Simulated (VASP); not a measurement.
## Li2Pd: structure and properties in VASP

Aim: relax Li2Pd, then compute properties on the relaxed cell. The steps: relaxing cell and atoms (r2SCAN + rVV10), second relaxation, density, ELF and potential (r2SCAN + rVV10), band structure (r2SCAN + rVV10), total and projected DOS (r2SCAN + rVV10) and field gradients at the nuclei (r2SCAN + rVV10). The start is a cell from a database of measured crystal structures.

Program: VASP 6.6.1. Level of theory: r2SCAN with rVV10; plane waves and PAW (Li_sv, Pd). Results are calculated unless marked as measured.

## Step 1: The starting structure

Before any relaxation, the start is as follows. The structure is hexagonal, space group P6/mmm (No. 191). Conventional cell: a = 4.222 Å, b = 4.222 Å, c = 2.724 Å, α = 90.00°, β = 90.00°, γ = 120.00°. Nearest to Li lie 5 Li at 2.44 to 2.72 Å and 6 Pd at 2.79 Å. Pd has 2 Pd at 2.72 Å and 12 Li at 2.79 Å nearest. Farther neighbours are not listed.

## Step 2: Relaxing cell and atoms (r2SCAN + rVV10)

Properties are meant for the cell that this level of theory prefers, so cell and atoms are relaxed first (ISIF = 3) until forces and stress are small; EDIFFG sets the threshold. r2SCAN adds the kinetic-energy density, costs more than a GGA and is run with LASPH. LUSE_VDW switches on a nonlocal correlation term for dispersion.

The input, INCAR:

```
SYSTEM = Li2Pd
PREC = Accurate
ENCUT = 650
EDIFF = 1E-06
NELM = 100
ISMEAR = 1
SIGMA = 0.2
LREAL = .FALSE.
ALGO = Normal
METAGGA = R2SCAN
LUSE_VDW = .TRUE.
IVDW_NL = 2
BPARAM = 11.95
CPARAM = 0.0093
LASPH = .TRUE.
NBANDS = 14
LORBIT = 11
LWAVE = .FALSE.
LCHARG = .FALSE.
KPAR = 2
IBRION = 2
NSW = 60
ISIF = 3
EDIFFG = -0.01
```

The input, POSCAR:

```
Li2Pd
1.0
    4.2220000000      0.0000000000      0.0000000000
   -2.1110000000      3.6563592548      0.0000000000
    0.0000000000      0.0000000000      2.7240000000
Li Pd
2 1
Direct
    0.3333333333      0.6666666667      0.5000000000
    0.6666666667      0.3333333333      0.5000000000
    0.0000000000      0.0000000000      0.0000000000
```

The input, KPOINTS:

```
Automatic mesh
0
Gamma
7 7 10
0 0 0
```

PAW data sets: Li_sv and Pd (PBE family, release 64).

Command:

```
> mpirun -np 2 vasp_std
```

Log:

```text
[banner, memory and clock lines left out]
running    2 mpi-ranks, on    1 nodes
 distrk:  each k-point on    1 cores,    2 groups
 distr:  one band on    1 cores,    1 groups

 POSCAR found type information on POSCAR LiPd
 POSCAR found :  2 types and       3 ions
|                                                                             |
|               ----> ADVICE to this user running VASP <----                  |
|                                                                             |
|     You have switched on vdW-DFT.                                           |
|     This routine was written and supplied by Jiri Klimes. We recommend      |
|     that you carefully read and cite the following publications:            |
|       J. Klimes, D.R. Bowler, A. Michelides                                 |
|          J. Phys.: Cond Matt. 22 022201 (2010)                              |
|       J. Klimes, D.R. Bowler, A. Michelides                                 |
|          Phys. Rev. B. 83, 195131 (2011)                                    |
|     and references therein.                                                 |
|                                                                             |

|                                                                             |
|               ----> ADVICE to this user running VASP <----                  |
|                                                                             |
|     You enforced a specific xc type in the INCAR file but a different       |
|     [... a line on the potential file left out ...]
|     I HOPE YOU KNOW WHAT YOU ARE DOING!                                     |
|                                                                             |

 LDA part: xc-table for (None), standard interpolation
 POSCAR, INCAR and KPOINTS ok, starting setup
 FFT: planning ... GRIDC
 FFT: planning ... GRID_SOFT
 FFT: planning ... GRID
 WAVECAR not read
 entering main loop
       N       E                     dE             d eps       ncg     rms          rms(c)
Total rVV10 correction in eV:      0.5389726    20.0311790
Total rVV10 correction in eV:      0.5389726    20.0311790
DAV:   1     0.663241120545E+02    0.66324E+02   -0.83342E+03  1344   0.140E+03
DAV:   2    -0.240404042862E+02   -0.90365E+02   -0.81644E+02  1596   0.284E+02
DAV:   3    -0.323967851112E+02   -0.83564E+01   -0.81658E+01  2520   0.572E+01
DAV:   4    -0.325666938137E+02   -0.16991E+00   -0.16932E+00  1632   0.109E+01
DAV:   5    -0.325708326831E+02   -0.41389E-02   -0.41386E-02  1948   0.127E+00    0.630E+00
Total rVV10 correction in eV:      0.5234582    20.0311784
Total rVV10 correction in eV:      0.5234582    20.0311784
DAV:   6    -0.286935200281E+02    0.38773E+01   -0.56753E+00  1614   0.250E+01    0.419E+00
Total rVV10 correction in eV:      0.5298369    20.0311784
Total rVV10 correction in eV:      0.5298369    20.0311784
DAV:   7    -0.282620115207E+02    0.43151E+00   -0.75174E-01  1454   0.928E+00    0.928E-01
Total rVV10 correction in eV:      0.5312073    20.0311784
Total rVV10 correction in eV:      0.5312073    20.0311784
DAV:   8    -0.282436636276E+02    0.18348E-01   -0.10979E-01  1768   0.290E+00    0.554E-01
Total rVV10 correction in eV:      0.5301751    20.0311784
Total rVV10 correction in eV:      0.5301751    20.0311784
DAV:   9    -0.282456221255E+02   -0.19585E-02   -0.16088E-02  1828   0.115E+00    0.193E-01
Total rVV10 correction in eV:      0.5296967    20.0311784
Total rVV10 correction in eV:      0.5296967    20.0311784
DAV:  10    -0.282449993325E+02    0.62279E-03   -0.30313E-03  1620   0.602E-01    0.776E-02
Total rVV10 correction in eV:      0.5298281    20.0311784
Total rVV10 correction in eV:      0.5298281    20.0311784
DAV:  11    -0.282449306459E+02    0.68687E-04   -0.59072E-04  1578   0.231E-01    0.187E-02
Total rVV10 correction in eV:      0.5297988    20.0311784
Total rVV10 correction in eV:      0.5297988    20.0311784
DAV:  12    -0.282449373783E+02   -0.67324E-05   -0.37423E-05  1682   0.696E-02    0.620E-03
Total rVV10 correction in eV:      0.5298112    20.0311784
Total rVV10 correction in eV:      0.5298112    20.0311784
DAV:  13    -0.282449968896E+02   -0.59511E-04   -0.64499E-06  1626   0.236E-02    0.223E-03
Total rVV10 correction in eV:      0.5298137    20.0311784
Total rVV10 correction in eV:      0.5298137    20.0311784
DAV:  14    -0.282450170162E+02   -0.20127E-04   -0.79446E-07  1292   0.668E-03    0.947E-04
Total rVV10 correction in eV:      0.5298146    20.0311784
Total rVV10 correction in eV:      0.5298146    20.0311784
DAV:  15    -0.282449989118E+02    0.18104E-04   -0.13928E-07   852   0.386E-03    0.770E-04
Total rVV10 correction in eV:      0.5298133    20.0311784
Total rVV10 correction in eV:      0.5298133    20.0311784
DAV:  16    -0.282450005335E+02   -0.16217E-05   -0.39607E-08   816   0.187E-03    0.724E-05
Total rVV10 correction in eV:      0.5298133    20.0311784
Total rVV10 correction in eV:      0.5298133    20.0311784
DAV:  17    -0.282450008757E+02   -0.34220E-06   -0.74612E-09   798   0.646E-04
Total rVV10 correction in eV:      0.5298133    20.0311784
Total rVV10 correction in eV:      0.5298133    20.0311784
Total rVV10 correction in eV:      0.5298133    20.0311784
Total rVV10 correction in eV:      0.5298133    20.0311784
   1 F= -.28245001E+02 E0= -.28244503E+02  d E =-.282450E+02
 curvature:   0.00 expect dE= 0.000E+00 dE for cont linesearch  0.000E+00
 trial: gam= 0.00000 g(F)=  0.132E-47 g(S)=  0.116E-01 ort = 0.000E+00 (trialstep = 0.100E+01)
 search vector abs. value=  0.116E-01
 bond charge predicted
       N       E                     dE             d eps       ncg     rms          rms(c)
Total rVV10 correction in eV:      0.5298046    20.0311784
Total rVV10 correction in eV:      0.5298046    20.0311784
DAV:   1    -0.283673445647E+02   -0.12234E+00   -0.11953E+00  1356   0.114E+01    0.241E+00
Total rVV10 correction in eV:      0.5233017    20.0311787
Total rVV10 correction in eV:      0.5233017    20.0311787
DAV:   2    -0.282889453757E+02    0.78399E-01   -0.57948E-01  1612   0.820E+00    0.140E+00
Total rVV10 correction in eV:      0.5257328    20.0311787
Total rVV10 correction in eV:      0.5257328    20.0311787
DAV:   3    -0.282520746677E+02    0.36871E-01   -0.72469E-02  1482   0.310E+00    0.361E-01
Total rVV10 correction in eV:      0.5260921    20.0311787
Total rVV10 correction in eV:      0.5260921    20.0311787
DAV:   4    -0.282515556051E+02    0.51906E-03   -0.55629E-03  1694   0.517E-01    0.732E-02
Total rVV10 correction in eV:      0.5260176    20.0311787
Total rVV10 correction in eV:      0.5260176    20.0311787
DAV:   5    -0.282514185257E+02    0.13708E-03   -0.54529E-04  1678   0.242E-01    0.243E-02
Total rVV10 correction in eV:      0.5260482    20.0311787
Total rVV10 correction in eV:      0.5260482    20.0311787
DAV:   6    -0.282512890295E+02    0.12950E-03   -0.32949E-05  1790   0.541E-02    0.768E-03
Total rVV10 correction in eV:      0.5260538    20.0311787
Total rVV10 correction in eV:      0.5260538    20.0311787
DAV:   7    -0.282512637926E+02    0.25237E-04   -0.15939E-06  1672   0.122E-02    0.149E-03
Total rVV10 correction in eV:      0.5260527    20.0311787
Total rVV10 correction in eV:      0.5260527    20.0311787
DAV:   8    -0.282512730650E+02   -0.92724E-05   -0.13249E-07   816   0.363E-03    0.587E-04
Total rVV10 correction in eV:      0.5260516    20.0311787
Total rVV10 correction in eV:      0.5260516    20.0311787
DAV:   9    -0.282512789899E+02   -0.59249E-05   -0.54487E-08   780   0.203E-03    0.172E-04
Total rVV10 correction in eV:      0.5260517    20.0311787
Total rVV10 correction in eV:      0.5260517    20.0311787
DAV:  10    -0.282512780356E+02    0.95423E-06   -0.13996E-08   738   0.118E-03
Total rVV10 correction in eV:      0.5260514    20.0311787
Total rVV10 correction in eV:      0.5260514    20.0311787
Total rVV10 correction in eV:      0.5260516    20.0311787
Total rVV10 correction in eV:      0.5260516    20.0311787
   2 F= -.28251278E+02 E0= -.28250547E+02  d E =-.627716E-02
[...]
3 F= -.28251227E+02 E0= -.28250416E+02  d E =-.622627E-02
[...]
4 F= -.28251383E+02 E0= -.28250603E+02  d E =-.638256E-02
[...]
5 F= -.28251393E+02 E0= -.28250618E+02  d E =-.639207E-02
 curvature:  -0.68 expect dE=-0.342E-04 dE for cont linesearch -0.182E-05
 ZBRENT: accuracy reached
 trial: gam=-0.01084 g(F)=  0.352E-48 g(S)=  0.499E-04 ort = 0.176E-03 (trialstep = 0.104E+01)
 search vector abs. value=  0.475E-04
 bond charge predicted
       N       E                     dE             d eps       ncg     rms          rms(c)
Total rVV10 correction in eV:      0.5253200    20.0311789
Total rVV10 correction in eV:      0.5253200    20.0311789
DAV:   1    -0.282515662788E+02   -0.17364E-03   -0.43675E-03  1458   0.634E-01    0.777E-02
Total rVV10 correction in eV:      0.5251357    20.0311789
Total rVV10 correction in eV:      0.5251357    20.0311789
DAV:   2    -0.282514396335E+02    0.12665E-03   -0.55253E-04  1560   0.249E-01    0.452E-02
Total rVV10 correction in eV:      0.5252108    20.0311789
Total rVV10 correction in eV:      0.5252108    20.0311789
DAV:   3    -0.282514232364E+02    0.16397E-04   -0.66846E-05  1518   0.942E-02    0.176E-02
Total rVV10 correction in eV:      0.5252237    20.0311789
Total rVV10 correction in eV:      0.5252237    20.0311789
DAV:   4    -0.282514223674E+02    0.86900E-06   -0.11129E-05  1548   0.263E-02    0.334E-03
Total rVV10 correction in eV:      0.5252238    20.0311789
Total rVV10 correction in eV:      0.5252238    20.0311789
DAV:   5    -0.282514212638E+02    0.11036E-05   -0.40671E-07   780   0.599E-03    0.193E-03
Total rVV10 correction in eV:      0.5252254    20.0311789
Total rVV10 correction in eV:      0.5252254    20.0311789
DAV:   6    -0.282514198378E+02    0.14260E-05   -0.71202E-08   726   0.224E-03    0.317E-04
Total rVV10 correction in eV:      0.5252255    20.0311789
Total rVV10 correction in eV:      0.5252255    20.0311789
DAV:   7    -0.282514195759E+02    0.26194E-06   -0.22958E-08   714   0.107E-03
Total rVV10 correction in eV:      0.5252255    20.0311789
Total rVV10 correction in eV:      0.5252255    20.0311789
Total rVV10 correction in eV:      0.5252254    20.0311789
Total rVV10 correction in eV:      0.5252254    20.0311789
   6 F= -.28251420E+02 E0= -.28250703E+02  d E =-.266334E-04
 trial-energy change:   -0.000027  1 .order   -0.000042   -0.000050   -0.000034
 step:   3.1702(harm=  3.1702)  dis= 0.00000  next Energy=   -28.251469 (dE=-0.761E-04)
 reached required accuracy - stopping structural energy minimisation
```

Wall time 4.4 min (2 MPI ranks of Intel Xeon 6975P-C (Granite Rapids), shared host); peak memory 0.64 GiB; 7.9 min of CPU time.

Lines that name or quote the potential files are left out of all logs, and their timing lines are given in words.

OUTCAR, selected parts (step 2):

```text
ion  position               nearest neighbor table
   1  0.333  0.667  0.500-   2 2.44   2 2.44   2 2.44   3 2.79   3 2.79   3 2.79   3 2.79   3 2.79
                             3 2.79
   2  0.667  0.333  0.500-   1 2.44   1 2.44   1 2.44   3 2.79   3 2.79   3 2.79   3 2.79   3 2.79
                             3 2.79
   3  0.000  0.000  0.000-   1 2.79   2 2.79   1 2.79   2 2.79   2 2.79   2 2.79   1 2.79   1 2.79
                             2 2.79   2 2.79   1 2.79   1 2.79

  LATTYP: Found a hexagonal cell.
 ALAT       =     4.2220000000
 C/A-ratio  =     0.6451918522

 Subroutine GETGRP returns: Found 24 space group operations
 (whereof 24 operations were pure point group operations)

The static configuration has the point symmetry D_6h.

 Found     48 irreducible k-points:

   k-points           NKPTS =     48   k-points in BZ     NKDIM =     48   number of bands    NBANDS=     14

   dimension x,y,z NGX =    36 NGY =   36 NGZ =   24
   dimension x,y,z NGXF=    72 NGYF=   72 NGZF=   48

   ENCUT  =  650.0 eV  47.77 Ry    6.91 a.u.   8.78  8.78  5.66*2*pi/ulx,y,z

   NELECT =      16.0000    total number of electrons

 k-points in reciprocal lattice and weights: Automatic mesh
   0.00000000  0.00000000  0.00000000       0.002
   0.14285714  0.00000000  0.00000000       0.012
   0.28571429 -0.00000000  0.00000000       0.012
   0.42857143  0.00000000  0.00000000       0.012
   0.14285714  0.14285714  0.00000000       0.012
   0.28571429  0.14285714  0.00000000       0.024
   0.42857143  0.14285714  0.00000000       0.012
   0.28571429  0.28571429  0.00000000       0.012
   0.00000000  0.00000000  0.10000000       0.004
[...]
0.42857143  0.14285714  0.50000000       0.012
   0.28571429  0.28571429  0.50000000       0.012

 average (electrostatic) potential at core
       1 -64.5236       2 -64.5236       3 -80.3446

 E-fermi :   4.6799

 k-point     1 :       0.0000    0.0000    0.0000
  band No.  band energies     occupation
    ...
      4       0.7968      2.00000
      5       1.5129      2.00000
      6       1.5129      2.00000
      7       3.5703      2.00000
      8       3.5703      2.00000
      9       9.0742      0.00000
     10       9.0742      0.00000
     11      10.8109      0.00000
     12      10.8109      0.00000
     13      14.7446      0.00000
    ...

 k-point     2 :       0.1429    0.0000    0.0000
  band No.  band energies     occupation
    ...
      4       0.8410      2.00000
      5       1.5118      2.00000
      6       1.6334      2.00000
      7       3.5527      2.00000
      8       3.5667      2.00000
      9       7.5182     -0.00000
     10       7.9479     -0.00000
     11      11.7541      0.00000
     12      12.2399      0.00000
     13      15.2303      0.00000
    ...

 k-point     3 :       0.2857   -0.0000    0.0000
  band No.  band energies     occupation
    ...
      4       0.9935      2.00000
      5       1.6035      2.00000
      6       1.9523      2.00000
      7       3.5138      2.00000
      8       3.5587      2.00000
      9       5.4115     -0.00000
     10       6.5849     -0.00000
     11      12.2736      0.00000
     12      14.5477      0.00000
     13      16.4473      0.00000
    ...

  Total       -0.0248359     -0.0248359      0.0141985     -0.0000000      0.0000000      0.0000000
  in kB       -0.9731301     -0.9731301      0.5563285     -0.0000000      0.0000000      0.0000000
  external PRESSURE =      -0.4633106 kB  Pullay stress =       0.0000000 kB

  energy-cutoff  :      650.00
  volume of cell :       40.89
      direct lattice vectors                 reciprocal lattice vectors
     4.189118371  0.000000000  0.000000000     0.238713713  0.137821426  0.000000000
    -2.094559185  3.627882928 -0.000000000    -0.000000000  0.275642853  0.000000000
    -0.000000000 -0.000000000  2.690570696    -0.000000000  0.000000000  0.371668361

 POSITION                                       TOTAL-FORCE (eV/Angst)
 -----------------------------------------------------------------------------------
     -0.00000      2.41859      1.34529        -0.000000     -0.000000     -0.000000
      2.09456      1.20929      1.34529         0.000000      0.000000      0.000000
      2.09456      3.62788     -0.00000         0.000000     -0.000000      0.000000
 -----------------------------------------------------------------------------------
    total drift:                               -0.000000      0.000000      0.000000

  FREE ENERGIE OF THE ION-ELECTRON SYSTEM (eV)
  ---------------------------------------------------
  free  energy   TOTEN  =       -28.2514195759 eV

  energy  without entropy=      -28.2492702920  energy(sigma->0) =      -28.25070315

 reached required accuracy - stopping structural energy minimisation

 total charge
# of ion       s       p       d       tot
------------------------------------------
    1        2.036   0.025   0.000   2.061
    2        2.036   0.025   0.000   2.061
    3        0.608   0.299   8.576   9.482
--------------------------------------------------
tot          4.680   0.349   8.576  13.605

[... 3 further parts left out ...]
```

CONTCAR:

```
Li2Pd
   1.00000000000000
     4.1891183705280577    0.0000000000000000    0.0000000000000000
    -2.0945591852640288    3.6278829283589547   -0.0000000000000000
    -0.0000000000000000   -0.0000000000000000    2.6905706964333720
  Li              Pd
     2     1
Direct
     0.3333333332999970    0.6666666667000030    0.5000000000000000
     0.6666666667000030    0.3333333332999970    0.5000000000000000
     1.0000000000000000    1.0000000000000000    0.0000000000000000
```

The k-mesh is coarse for a metal. The PAW data sets were made with PBE, which is usual practice but a small mismatch for other functionals. The run keeps the 24 symmetry operations of its start, so it cannot find a distortion of lower symmetry.

Step by step:

```tsv
step	energy less that of the first step (eV)	largest force (eV/Å)	pressure (GPa)	volume (Å³)
1	0.0000	0.0000	-1.80	42.05
2	-0.0063	0.0000	-0.34	41.10
3	-0.0062	0.0000	0.16	40.76
4	-0.0064	0.0000	-0.03	40.89
5	-0.0064	0.0000	-0.06	40.91
6	-0.0064	0.0000	-0.05	40.89
```

```tsv
conventional cell, symmetrised	before	after	change
a (Å)	4.222	4.189	-0.8 %
b (Å)	4.222	4.189	-0.8 %
c (Å)	2.724	2.691	-1.2 %
volume (Å³/atom)	14.02	13.63	-2.8 %
```

The relaxed structure:

```xyz
3
Lattice="4.1891 0.0000 0.0000 -2.0946 3.6279 0.0000 0.0000 0.0000 2.6906" Properties=species:S:1:pos:R:3 pbc="T T T"
Li    0.0000    2.4186    1.3453
Li    2.0946    1.2093    1.3453
Pd    0.0000    0.0000    0.0000
```

This step gave:

```
electrons                       : 16
bands                           : 14
irreducible k points            : 48
symmetry operations             : 24
free energy (TOTEN)             : -28.25 eV
energy at zero smearing         : -28.25 eV
Fermi energy                    : 4.680 eV
pressure                        : -0.04633 GPa
metallic                        : yes
SCF cycles over all ionic steps : 57
```

It ends with forces that vanish by symmetry and a pressure of -0.05 GPa. The volume lies -2.8 % from that of the database's start, which holds the thermal and zero-point expansion of its experiment.

(Continued in part 2 of 4.)

[Lines on the potential files, build, host, timing and source positions are cut from VASP's logs without a mark.]

[Logs are printed without paths, hosts, clocks, repeated set-up lines and the standing remarks that a program may print on its own settings, such as how far it seeks lower states.]

[Hosts, paths, dates, database ids (printed as entryN), source tags and the programs' standing remarks are cut or masked in the printed files.]

[A measured line is paired with the nearest computed mode of its activity, which favours agreement.]

[In band tables of VASP the shares of atoms and orbitals are scaled to a sum of 1 inside the atoms' spheres.]
